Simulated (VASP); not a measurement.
```
AuCu3
1.0
    3.77750     0.00000     0.00000
    0.00000     3.77750     0.00000
    0.00000     0.00000     3.77750
Cu Au
3 1
Direct
  0.00000   0.50000   0.50000
  0.50000   0.98676   0.50000
  0.50000   0.50000   0.00000
  0.00000   0.00000   0.00000
```

Computed with PBE GGA, VASP's PBE PAW potentials (set 64) (plane waves; VASP 6.6.1). Numerical set-up: 480 eV cut-off, 8×8×8 Γ-centred mesh, first-order Methfessel-Paxton smearing of 0.10 eV, potentials Cu Au.

Problem. Give the force on each atom (eV/Å).

Solution. 
```
atom     Fx      Fy     Fz
----  -----  ------  -----
Cu1   0.000  -0.100  0.000
Cu2   0.000   0.178  0.000
Cu3   0.000  -0.100  0.000
Au4   0.000   0.021  0.000
```

Problem. Give the stress tensor in GPa (positive for a compressed cell).

Solution. 
```
0.77  0.00  0.00
0.00  0.79  0.00
0.00  0.00  0.77
```
The pressure is its mean diagonal, 0.78 GPa.

The compound is Cu3Au in the L1_2 structure. This cell was strained or had an atom moved on purpose.
